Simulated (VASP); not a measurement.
Method: B3LYP hybrid, VASP's PBE PAW potentials (set 64) (plane waves; VASP).

The input files of a VASP run:

**POSCAR**
```
LiF
1
    0.0000000000     1.9921010000     1.9921010000
    1.9921010000     0.0000000000     1.9921010000
    1.9921010000     1.9921010000     0.0000000000
Li F
1 1
Direct
  0.0000000000   0.0000000000   0.0000000000
  0.5000000000   0.5000000000   0.5000000000
```

### INCAR
```
SYSTEM = LiF
PREC = Accurate
ENCUT = 400
EDIFF = 1E-6
NELM = 100
ALGO = Normal
LREAL = .FALSE.
LASPH = .TRUE.
ISMEAR = 0
SIGMA = 0.01
GGA = B3
AEXX = 0.2
AGGAX = 0.72
AGGAC = 0.81
ALDAC = 0.19
HFRCUT = -1
LHFCALC = .TRUE.
PRECFOCK = Fast
ISYM = 3
LWAVE = .FALSE.
LCHARG = .FALSE.
ISIF = 2
```

**KPOINTS**
```
kpoints
0
Gamma
 2 2 2
0 0 0
```

POTCAR, in this order: Li_sv F (PBE.64 set). Program: vasp_std.

Output of the run:

**OUTCAR**
```
 ion  position               nearest neighbor table
   1  0.000  0.000  0.000-   2 1.99   2 1.99   2 1.99   2 1.99   2 1.99   2 1.99
   2  0.500  0.500  0.500-   1 1.99   1 1.99   1 1.99   1 1.99   1 1.99   1 1.99
  LATTYP: Found a face centered cubic cell.
 ALAT       =     3.9842020000
 Subroutine PRICEL returns:
 Original cell was already a primitive cell.
 Subroutine GETGRP returns: Found 48 space group operations
The static configuration has the point symmetry O_h .
The dynamic configuration has the point symmetry O_h .
 Subroutine INISYM returns: Found 48 space group operations
 Subroutine IBZKPT returns following result:
 Found      3 irreducible k-points:

 Following reciprocal coordinates:
            Coordinates               Weight
  0.000000  0.000000  0.000000      1.000000
  0.500000  0.000000  0.000000      4.000000
  0.500000  0.500000  0.000000      3.000000
 Subroutine IBZKPT_HF returns following result:
   k-points           NKPTS =      3   k-points in BZ     NKDIM =      8   number of bands    NBANDS=      9
   number of dos      NEDOS =    301   number of ions     NIONS =      2
   total plane-waves  NPLWV =   5832
   dimension x,y,z NGX =    18 NGY =   18 NGZ =   18
   dimension x,y,z NGXF=    36 NGYF=   36 NGZF=   36
   ions per type =               1   1
   PREC   = accura    normal or accurate (medium, high low for compatibility)
   ISTART =      0    job   : 0-new  1-cont  2-samecut
   ICHARG =      2    charge: 1-file 2-atom 10-const
   ISPIN  =      1    spin polarized calculation?
   LNONCOLLINEAR =      F non collinear calculations
   LSORBIT =      F    spin-orbit coupling
   INIWAV =      1    electr: 0-lowe 1-rand  2-diag
   ENCUT  =  400.0 eV  29.40 Ry    5.42 a.u.   4.59  4.59  4.59*2*pi/ulx,y,z
   NELM   =    100;   NELMIN=  2; NELMDL= -5     # of ELM steps
   EDIFF  = 0.1E-05   stopping-criterion for ELM
   LREAL  =      F    real-space projection
   NLSPLINE    = F    spline interpolate recip. space projectors
   LMAXMIX     =    2 max onsite mixed and CHGCAR
   VOSKOWN=      0    Vosko Wilk Nusair interpolation
   EDIFFG = 0.1E-04   stopping-criterion for IOM
   NSW    =      0    number of steps for IOM
   NBLOCK =      1;   KBLOCK =      1    inner block; outer block
   IBRION =     -1    ionic relax: 0-MD 1-quasi-New 2-CG
   NFREE  =      0    steps in history (QN), initial steepest desc. (CG)
   ISIF   =      2    stress and relaxation
   ISYM   =      3    0-nonsym 1-usesym 2-fastsym
   TEIN   =    0.0    initial temperature
   TEBEG  =    0.0;   TEEND  =   0.0 temperature during run
   SMASS  =  -3.00    Nose mass-parameter (am)
   PSTRESS=    0.0 pullay stress
   NELECT =      10.0000    total number of electrons
   EFERMI =   0.00;   METHOD = LEGACY
   ISMEAR =     0;   SIGMA  =   0.01  broadening in eV -4-tet -1-fermi 0-gaus
   IALGO  =     38    algorithm
   LDIAG  =      T    sub-space diagonalisation (order eigenvalues)
   IMIX   =      1    mixing-type and parameters
     AMIX     =   0.40;   BMIX     =  1.00
     AMIX_MAG =   1.60;   BMIX_MAG =  1.00
     AMIN     =   0.10
   GGA     = B3    functional components
   VOSKOWN =     0    Vosko Wilk Nusair interpolation
   LHFCALC =     T    Hartree Fock is set to
   NKREDX  =     1    reduce k-point grid by
   AEXX    =    0.2000 exact exchange contribution
   HFSCREEN=    0.0000 screening length (either q_TF or 0.3 A-1)
   HFRCUT  =   -1.0000 spherical cutoff for potential kernel
   AGGAX   =    0.7200 GGA exchange part
   ALDAC   =    0.1900 LDA correlation
   AGGAC   =    0.8100 GGA correlation
  energy-cutoff  :      400.00
  volume of cell :       15.81
      direct lattice vectors                 reciprocal lattice vectors
     0.000000000  1.992101000  1.992101000    -0.250991290  0.250991290  0.250991290
     1.992101000  0.000000000  1.992101000     0.250991290 -0.250991290  0.250991290
...
```

**OSZICAR**
```
       N       E                     dE             d eps       ncg     rms          rms(c)
DAV:   1    -0.113842506608E+02   -0.11384E+02   -0.52532E+03    62   0.911E+02
DAV:   2    -0.396743770109E+02   -0.28290E+02   -0.28213E+02    57   0.185E+02
DAV:   3    -0.403406733989E+02   -0.66630E+00   -0.66555E+00    62   0.241E+01
DAV:   4    -0.403492697099E+02   -0.85963E-02   -0.85961E-02    73   0.269E+00
DAV:   5    -0.120945020736E+02    0.28255E+02   -0.34561E-01    54   0.528E+00    0.546E+00
DAV:   6    -0.111764140444E+02    0.91809E+00   -0.33109E+00    56   0.152E+01    0.167E+00
DAV:   7    -0.112182053948E+02   -0.41791E-01   -0.32415E-01    72   0.447E+00    0.139E+00
DAV:   8    -0.112089099870E+02    0.92954E-02   -0.81982E-03    88   0.115E+00    0.775E-01
DAV:   9    -0.112048972097E+02    0.40128E-02   -0.55641E-03    88   0.850E-01    0.387E-01
DAV:  10    -0.112038167070E+02    0.10805E-02   -0.54895E-04    88   0.307E-01    0.218E-01
DAV:  11    -0.112034076855E+02    0.40902E-03   -0.18005E-04    88   0.135E-01    0.132E-01
DAV:  12    -0.112032760026E+02    0.13168E-03   -0.69327E-05    88   0.835E-02    0.800E-02
DAV:  13    -0.112032340078E+02    0.41995E-04   -0.22159E-05    88   0.533E-02    0.477E-02
DAV:  14    -0.112032209989E+02    0.13009E-04   -0.77693E-06    88   0.328E-02    0.283E-02
DAV:  15    -0.112032172381E+02    0.37608E-05   -0.28381E-06    88   0.195E-02    0.168E-02
DAV:  16    -0.112032162739E+02    0.96419E-06   -0.10394E-06    87   0.116E-02
   1 F= -.11203216E+02 E0= -.11203216E+02  d E =-.379749-152
```

OUTCAR:
```
------------------------ aborting loop because EDIFF is reached ----------------------------------------
  FORCE on cell =-STRESS in cart. coord.  units (eV):
  Direction    XX          YY          ZZ          XY          YZ          ZX
  --------------------------------------------------------------------------------------
  Total       -0.7472365     -0.7472365     -0.7472365      0.0000000      0.0000000      0.0000000
  in kB      -75.7189543    -75.7189543    -75.7189543      0.0000000      0.0000000      0.0000000
  external PRESSURE =     -75.7189543 kB  Pullay stress =       0.0000000 kB
  volume of cell :       15.81
      direct lattice vectors                 reciprocal lattice vectors
     0.000000000  1.992101000  1.992101000    -0.250991290  0.250991290  0.250991290
     1.992101000  0.000000000  1.992101000     0.250991290 -0.250991290  0.250991290
     1.992101000  1.992101000  0.000000000     0.250991290  0.250991290 -0.250991290
  FREE ENERGIE OF THE ION-ELECTRON SYSTEM (eV)
  ---------------------------------------------------
  free  energy   TOTEN  =       -11.2032162739 eV

  energy  without entropy=      -11.2032162739  energy(sigma->0) =      -11.20321627

  exchange ACFDT corr.  =         0.00000000  see jH, gK, PRB 81, 115126
```
(Selected blocks of OUTCAR.)

At this cut-off the stress carries a Pulay error, which pulls relaxed volumes low.

The structure comes from a computed database's LiF entry; how it stands against other phases isn't given here. The cell was not relaxed at this level. The k-mesh is coarse (spacing up to 1.37 per Å, 2π included), so the numbers may not be converged in it. The run is one of a series of settings (AEXX = 0.2, AGGAC = 0.81, AGGAX = 0.72, ALDAC = 0.19, GGA = B3, HFRCUT = -1, ISYM = 3, LHFCALC = .TRUE., PRECFOCK = Fast, KPOINTS 2×2×2 Γ-centred mesh against the base run), some of them coarse on purpose.
